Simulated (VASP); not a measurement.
**The low-index faces of Os**

Aim: compare the low-index faces of Os at one level of theory.

Method: PBE; plane waves and PAW (Os), in VASP 6.6.1.

## 1. Starting point

The structure is hexagonal, space group P6_3/mmc (No. 194). The conventional cell has a = 2.740 Å, b = 2.740 Å, c = 4.326 Å, α = 90.00°, β = 90.00°, γ = 120.00°. Os has 12 Os at 2.68 to 2.74 Å nearest.

Structure file:

```xyz
2
Lattice="2.7400 0.0000 0.0000 -1.3700 2.3729 0.0000 0.0000 0.0000 4.3265" Properties=species:S:1:pos:R:3 pbc="T T T"
Os    0.0000    0.0000    0.0000
Os    0.0000    1.5819    2.1632
```

## 2. The bulk reference, job relaxation, k-mesh 16×16×9

The bulk crystal is relaxed first, so that the slabs are cut at this functional's lattice.

The input, INCAR:

```
SYSTEM = Os
PREC = Accurate
ENCUT = 420
EDIFF = 1E-06
NELM = 120
ISMEAR = 1
SIGMA = 0.15
LREAL = .FALSE.
ALGO = Normal
GGA = PE
NBANDS = 14
LASPH = .TRUE.
LORBIT = 11
LWAVE = .FALSE.
LCHARG = .FALSE.
KPAR = 4
IBRION = 2
NSW = 30
ISIF = 3
EDIFFG = -0.01
POTIM = 0.4
```

The input, POSCAR:

```
Os
1.0
    2.7400000000      0.0000000000      0.0000000000
   -1.3700000000      2.3729096064      0.0000000000
    0.0000000000      0.0000000000      4.3264600000
Os
2
Direct
    0.0000000000      0.0000000000      0.0000000000
    0.3333333333      0.6666666667      0.5000000000
```

The input, KPOINTS:

```
Automatic mesh
0
Gamma
16 16 9
0 0 0
```

The projector-augmented-wave data sets are Os (PBE family, release 64).

Launch:

```bash
mpirun -np 4 vasp_std
```

The program printed:

```text
[banner, memory and clock lines left out]
running    4 mpi-ranks, on    1 nodes
 distrk:  each k-point on    1 cores,    4 groups
 distr:  one band on    1 cores,    1 groups

 POSCAR found type information on POSCAR Os
 POSCAR found :  1 types and       2 ions
 LDA part: xc-table for (Slater+PW92), standard interpolation
 POSCAR, INCAR and KPOINTS ok, starting setup
 FFT: planning ... GRIDC
 FFT: planning ... GRID_SOFT
 FFT: planning ... GRID
 WAVECAR not read
 entering main loop
       N       E                     dE             d eps       ncg     rms          rms(c)
DAV:   1     0.805011716600E+02    0.80501E+02   -0.66108E+03  4624   0.901E+02
DAV:   3    -0.238779020525E+02   -0.38774E+01   -0.37515E+01  5520   0.529E+01
DAV:   4    -0.239097410036E+02   -0.31839E-01   -0.31756E-01  4614   0.497E+00
DAV:   5    -0.239099286649E+02   -0.18766E-03   -0.18765E-03  5414   0.351E-01    0.232E+01
DAV:   6    -0.228257850415E+02    0.10841E+01   -0.97676E-01  5148   0.850E+00    0.106E+01
DAV:   7    -0.225030589518E+02    0.32273E+00   -0.68844E-01  5286   0.700E+00    0.500E-01
DAV:   8    -0.224979264206E+02    0.51325E-02   -0.63641E-03  4304   0.618E-01    0.351E-01
DAV:   9    -0.224950664075E+02    0.28600E-02   -0.18163E-03  4926   0.436E-01    0.451E-02
DAV:  10    -0.224950872340E+02   -0.20827E-04   -0.78138E-05  5298   0.790E-02    0.933E-03
DAV:  11    -0.224950654141E+02    0.21820E-04   -0.41533E-06  4638   0.220E-02    0.175E-03
DAV:  12    -0.224950644095E+02    0.10046E-05   -0.10061E-07  2568   0.344E-03    0.108E-03
DAV:  13    -0.224950641943E+02    0.21528E-06   -0.11590E-08  2298   0.994E-04
   1 F= -.22495064E+02 E0= -.22495310E+02  d E =-.224951E+02
 curvature:   0.00 expect dE= 0.000E+00 dE for cont linesearch  0.000E+00
 trial: gam= 0.00000 g(F)=  0.357E-49 g(S)=  0.653E-01 ort = 0.000E+00 (trialstep = 0.100E+01)
 search vector abs. value=  0.653E-01
 bond charge predicted
       N       E                     dE             d eps       ncg     rms          rms(c)
DAV:   1    -0.226399970389E+02   -0.14493E+00   -0.53751E+00  4368   0.173E+01    0.569E+00
DAV:   2    -0.224576045644E+02    0.18239E+00   -0.20191E-01  4548   0.450E+00    0.224E+00
DAV:   3    -0.224261591840E+02    0.31445E-01   -0.89541E-02  5386   0.274E+00    0.179E-01
DAV:   4    -0.224272284536E+02   -0.10693E-02   -0.22818E-03  4506   0.285E-01    0.829E-02
DAV:   5    -0.224273258750E+02   -0.97421E-04   -0.11947E-04  5634   0.101E-01    0.189E-02
DAV:   6    -0.224273297666E+02   -0.38916E-05   -0.61393E-06  4488   0.255E-02    0.533E-03
DAV:   7    -0.224273299437E+02   -0.17704E-06   -0.47975E-07  2832   0.506E-03
   2 F= -.22427330E+02 E0= -.22427681E+02  d E =0.677343E-01
[...]
3 F= -.22502570E+02 E0= -.22502834E+02  d E =-.750561E-02
[...]
4 F= -.22502573E+02 E0= -.22502836E+02  d E =-.750847E-02
[...]
5 F= -.22502575E+02 E0= -.22502814E+02  d E =-.225176E-05
 trial-energy change:   -0.000002  1 .order   -0.000002   -0.000020    0.000015
 step:   0.4744(harm=  0.4744)  dis= 0.00000  next Energy=   -22.502578 (dE=-0.549E-05)
 bond charge predicted
       N       E                     dE             d eps       ncg     rms          rms(c)
DAV:   1    -0.225025822397E+02   -0.73453E-05   -0.30806E-04  4350   0.134E-01    0.966E-03
DAV:   2    -0.225025791491E+02    0.30906E-05   -0.33488E-06  5028   0.218E-02    0.488E-03
DAV:   3    -0.225025782935E+02    0.85560E-06   -0.12625E-06  2744   0.944E-03
   6 F= -.22502578E+02 E0= -.22502828E+02  d E =-.563123E-05
 curvature:  -0.24 expect dE=-0.285E-06 dE for cont linesearch -0.803E-09
 trial: gam= 0.04902 g(F)=  0.217E-49 g(S)=  0.120E-05 ort =-0.280E-06 (trialstep = 0.772E+00)
 search vector abs. value=  0.123E-05
 reached required accuracy - stopping structural energy minimisation
```

The job ended after 22 s (4 MPI ranks of Intel Xeon 6975P-C (Granite Rapids), shared host; peak memory 0.69 GiB).

The logs omit lines about the potential files and the build; timing stands in the text.

OUTCAR, selected parts (step 2):

```text
ion  position               nearest neighbor table
   1  0.000  0.000  0.000-   2 2.68   2 2.68   2 2.68   2 2.68   2 2.68   2 2.68
   2  0.333  0.667  0.500-   1 2.68   1 2.68   1 2.68   1 2.68   1 2.68   1 2.68

  LATTYP: Found a hexagonal cell.
 ALAT       =     2.7400000000
 C/A-ratio  =     1.5790000000

 Subroutine GETGRP returns: Found 24 space group operations
 (whereof 12 operations were pure point group operations)

The static configuration has the point symmetry D_3h.
 The point group associated with its full space group is D_6h.

 Found    150 irreducible k-points:

   k-points           NKPTS =    150   k-points in BZ     NKDIM =    150   number of bands    NBANDS=     14

   dimension x,y,z NGX =    18 NGY =   18 NGZ =   30
   dimension x,y,z NGXF=    36 NGYF=   36 NGZF=   60

   ENCUT  =  420.0 eV  30.87 Ry    5.56 a.u.   4.58  4.58  7.23*2*pi/ulx,y,z

   NELECT =      16.0000    total number of electrons

 k-points in reciprocal lattice and weights: Automatic mesh
   0.00000000  0.00000000  0.00000000       0.000
   0.06250000 -0.00000000  0.00000000       0.003
   0.12500000 -0.00000000  0.00000000       0.003
   0.18750000 -0.00000000  0.00000000       0.003
   0.25000000 -0.00000000  0.00000000       0.003
   0.31250000 -0.00000000  0.00000000       0.003
   0.37500000 -0.00000000  0.00000000       0.003
   0.43750000 -0.00000000  0.00000000       0.003
   0.50000000 -0.00000000  0.00000000       0.001
[...]
0.37500000  0.25000000  0.44444444       0.005
   0.31250000  0.31250000  0.44444444       0.005

 average (electrostatic) potential at core
       1 -43.5401       2 -43.5401

 E-fermi :   9.1819

 k-point     1 :       0.0000    0.0000    0.0000
  band No.  band energies     occupation
    ...
      6       7.0177      2.00000
      7       7.0177      2.00000
      8       7.6452      2.00000
      9       7.6452      2.00000
     10       9.2042      0.75204
     11      10.8074     -0.00000
     12      10.8074     -0.00000
     13      18.0176      0.00000
     14      23.2069      0.00000

 k-point     2 :       0.0625   -0.0000    0.0000
  band No.  band energies     occupation
    ...
      6       6.9275      2.00000
      7       7.1442      2.00000
      8       7.4558      2.00000
      9       7.5356      2.00000
     10       8.5091      2.00000
     11      10.8832     -0.00000
     12      11.7353     -0.00000
     13      18.0042      0.00000
     14      23.5241      0.00000

 k-point     3 :       0.1250   -0.0000    0.0000
  band No.  band energies     occupation
    ...
      6       6.7377      2.00000
      7       7.1852      2.00000
      8       7.2529      2.00000
      9       7.5158      2.00000
     10       7.8827      2.00000
     11      11.0684     -0.00000
     12      13.2606      0.00000
     13      17.9389      0.00000
     14      24.3449      0.00000

  Total        0.0042097      0.0042097      0.0051829      0.0000000      0.0000000      0.0000000
  in kB        0.2363643      0.2363643      0.2910083      0.0000000      0.0000000      0.0000000
  external PRESSURE =       0.2545789 kB  Pullay stress =       0.0000000 kB

  energy-cutoff  :      420.00
  volume of cell :       28.53
      direct lattice vectors                 reciprocal lattice vectors
     2.753183242  0.000000000 -0.000000000     0.363215926  0.209702813 -0.000000000
    -1.376591621  2.384326629 -0.000000000    -0.000000000  0.419405625 -0.000000000
    -0.000000000  0.000000000  4.346851457    -0.000000000  0.000000000  0.230051569

 POSITION                                       TOTAL-FORCE (eV/Angst)
 -----------------------------------------------------------------------------------
      0.00000      0.00000     -0.00000        -0.000000     -0.000000      0.000000
     -0.00000      1.58955      2.17343         0.000000      0.000000      0.000000
 -----------------------------------------------------------------------------------
    total drift:                                0.000000     -0.000000     -0.000000

  FREE ENERGIE OF THE ION-ELECTRON SYSTEM (eV)
  ---------------------------------------------------
  free  energy   TOTEN  =       -22.5025782935 eV

  energy  without entropy=      -22.5033277048  energy(sigma->0) =      -22.50282810

 reached required accuracy - stopping structural energy minimisation

 total charge
# of ion       s       p       d       tot
------------------------------------------
    1        0.654   0.763   6.003   7.419
    2        0.654   0.763   6.003   7.419
--------------------------------------------------
tot          1.307   1.525  12.006  14.839

[... 3 further parts left out ...]
```

The run keeps the 24 symmetry operations of its start, so it cannot find a distortion of lower symmetry.

The steps of the relaxation:

| step | energy less that of the first step (eV) | largest force (eV/Å) | pressure (GPa) | volume (Å³) |
| --- | --- | --- | --- | --- |
| 1 | 0.0000 | 0.0000 | 6.05 | 28.13 |
| 2 | 0.0677 | 0.0000 | -16.88 | 29.89 |
| 3 | -0.0075 | 0.0000 | -0.09 | 28.54 |
| 4 | -0.0075 | 0.0000 | 0.01 | 28.53 |
| 5 | -0.0075 | 0.0000 | 0.02 | 28.54 |
| 6 | -0.0075 | 0.0000 | 0.03 | 28.53 |

```csv
"conventional cell, symmetrised",before,after,change
a (Å),2.740,2.753,+0.5 %
b (Å),2.740,2.753,+0.5 %
c (Å),4.326,4.347,+0.5 %
volume (Å³/atom),14.06,14.27,+1.4 %
```

The relaxed structure:

```cif
data_structure
_symmetry_space_group_name_H-M 'P 1'
_symmetry_Int_Tables_number 1
_cell_length_a 2.7532
_cell_length_b 2.7532
_cell_length_c 4.3469
_cell_angle_alpha 90.000
_cell_angle_beta 90.000
_cell_angle_gamma 120.000
_cell_volume 28.53
loop_
_atom_site_label
_atom_site_type_symbol
_atom_site_fract_x
_atom_site_fract_y
_atom_site_fract_z
_atom_site_occupancy
Os1 Os 0.00000 0.00000 0.00000 1
Os2 Os 0.33333 0.66667 0.50000 1
```

This step gave:

- electronic cycles: 37
- electrons: 16
- free energy (TOTEN): -22.50 eV
- energy at zero smearing: -22.50 eV
- Fermi energy: 9.182 eV
- metallic: yes

The run ended after 6 ionic steps, 0.008 eV below its first step, once forces and stress met EDIFFG = -0.01.

Energy at zero smearing: -22.50283 eV.

## 3. The bulk reference, job self-consistent run, k-mesh 19×19×11

The input, INCAR:

```
SYSTEM = Os
PREC = Normal
ENCUT = 320
EDIFF = 1E-06
NELM = 120
ISMEAR = 1
SIGMA = 0.15
LREAL = .FALSE.
ALGO = Fast
GGA = PE
NBANDS = 14
LASPH = .TRUE.
LORBIT = 11
LWAVE = .FALSE.
LCHARG = .FALSE.
KPAR = 4
```

The input, POSCAR:

```
Os
1.0
    2.7531832416      0.0000000000      0.0000000000
   -1.3765916208      2.3843266285      0.0000000000
    0.0000000000      0.0000000000      4.3468514569
Os
2
Direct
    0.0000000000      0.0000000000      0.0000000000
    0.3333333333      0.6666666667      0.5000000000
```

The input, KPOINTS:

```
Automatic mesh
0
Gamma
19 19 11
0 0 0
```

Launch:

```bash
mpirun -np 4 vasp_std
```

The program printed:

```text
[... set-up lines as in an earlier step ...]
 entering main loop
       N       E                     dE             d eps       ncg     rms          rms(c)
DAV:   1     0.514556045941E+02    0.51456E+02   -0.57127E+03  7932   0.713E+02
DAV:   2    -0.216809159846E+02   -0.73137E+02   -0.65412E+02  7206   0.271E+02
DAV:   3    -0.239270204903E+02   -0.22461E+01   -0.21849E+01  8688   0.394E+01
DAV:   4    -0.239403582243E+02   -0.13338E-01   -0.13325E-01  7372   0.316E+00
DAV:   5    -0.239404414075E+02   -0.83183E-04   -0.83178E-04  8736   0.225E-01    0.236E+01
RMM:   6    -0.228068255435E+02    0.11336E+01   -0.91539E-01  6725   0.726E+00    0.955E+00
RMM:   7    -0.224901281940E+02    0.31670E+00   -0.11104E+00  6829   0.662E+00    0.619E-01
RMM:   8    -0.224902096548E+02   -0.81461E-04   -0.70885E-02  7248   0.322E+00    0.155E+00
RMM:   9    -0.224928118492E+02   -0.26022E-02   -0.26075E-02  7306   0.105E+00    0.973E-01
RMM:  10    -0.224881521000E+02    0.46597E-02   -0.12617E-02  6843   0.127E+00    0.291E-01
RMM:  11    -0.224882024082E+02   -0.50308E-04   -0.94891E-04  7271   0.245E-01    0.313E-01
RMM:  12    -0.224882022387E+02    0.16944E-06   -0.47455E-05  7513   0.531E-02    0.108E-01
RMM:  13    -0.224882017438E+02    0.49493E-06   -0.11331E-05  7353   0.314E-02    0.135E-01
RMM:  14    -0.224882009845E+02    0.75936E-06   -0.32460E-06  6440   0.121E-02
   1 F= -.22488201E+02 E0= -.22488393E+02  d E =0.575160E-03
```

Run time: 4.8 s. Hardware: 4 MPI ranks; peak memory 0.54 GiB.

Parts of OUTCAR (step 3):

```text
  LATTYP: Found a hexagonal cell.
 ALAT       =     2.7531832416
 C/A-ratio  =     1.5788456762

 Found    240 irreducible k-points:

   k-points           NKPTS =    240   k-points in BZ     NKDIM =    240   number of bands    NBANDS=     14

   dimension x,y,z NGX =    12 NGY =   12 NGZ =   20
   dimension x,y,z NGXF=    24 NGYF=   24 NGZF=   40

   ENCUT  =  320.0 eV  23.52 Ry    4.85 a.u.   4.02  4.02  6.34*2*pi/ulx,y,z

   NELECT =      16.0000    total number of electrons

 E-fermi :   9.1883

 k-point     1 :       0.0000    0.0000    0.0000
  band No.  band energies     occupation
    ...
      6       7.0153      2.00000
      7       7.0153      2.00000
      8       7.6363      2.00000
      9       7.6363      2.00000
     10       9.2005      0.86241
     11      10.7956     -0.00000
     12      10.7956     -0.00000
     13      18.0089      0.00000
     14      23.2141      0.00000

 k-point     2 :       0.0526    0.0000    0.0000
  band No.  band energies     occupation
    ...
      6       6.9490      2.00000
      7       7.1055      2.00000
      8       7.5080      2.00000
      9       7.5577      2.00000
     10       8.6461      2.00000
     11      10.8502     -0.00000
     12      11.5090     -0.00000
     13      17.9994      0.00000
     14      23.4410      0.00000

  Total       -0.2208331     -0.2208331     -0.4096043      0.0000000     -0.0000000      0.0000000
  in kB      -12.3993534    -12.3993534    -22.9984926      0.0000000     -0.0000000      0.0000000
  external PRESSURE =     -15.9323998 kB  Pullay stress =       0.0000000 kB

  energy-cutoff  :      320.00
  volume of cell :       28.53
      direct lattice vectors                 reciprocal lattice vectors
     2.753183242  0.000000000  0.000000000     0.363215926  0.209702813  0.000000000
    -1.376591621  2.384326629  0.000000000     0.000000000  0.419405625  0.000000000
     0.000000000  0.000000000  4.346851457     0.000000000  0.000000000  0.230051569

 POSITION                                       TOTAL-FORCE (eV/Angst)
 -----------------------------------------------------------------------------------
      0.00000      0.00000      0.00000        -0.000000      0.000000      0.000000
     -0.00000      1.58955      2.17343         0.000000      0.000000      0.000000
 -----------------------------------------------------------------------------------
    total drift:                                0.000000     -0.000000     -0.000000

  FREE ENERGIE OF THE ION-ELECTRON SYSTEM (eV)
  ---------------------------------------------------
  free  energy   TOTEN  =       -22.4882009845 eV

  energy  without entropy=      -22.4887761447  energy(sigma->0) =      -22.48839270

 total charge
# of ion       s       p       d       tot
------------------------------------------
    1        0.654   0.764   6.032   7.450
    2        0.654   0.764   6.032   7.450
--------------------------------------------------
tot          1.307   1.529  12.065  14.901

[... 2 parts as in an earlier step ...]

[... 7 further parts left out ...]
```

Numbers from this step:

```yaml
electronic_cycles: 14
free_energy_toten: -22.49 eV
energy_at_zero_smearing: -22.49 eV
fermi_energy: 9.188 eV
```

Energy at zero smearing: -22.48839 eV.

The run ends at a pressure of -1.59 GPa.

[end of part 1 of 5]

[Lines on the potential files, build, host, timing and source positions are cut from VASP's logs without a mark.]

[Logs are printed without paths, hosts, clocks, repeated set-up lines and the standing remarks that a program may print on its own settings, such as how far it seeks lower states.]

[Hosts, paths, dates, database ids (printed as entryN), source tags and the programs' standing remarks are cut or masked in the printed files.]

[Runs that stopped without an error message from VASP are left out.]

[In band tables of VASP the shares of atoms and orbitals are scaled to a sum of 1 inside the atoms' spheres.]
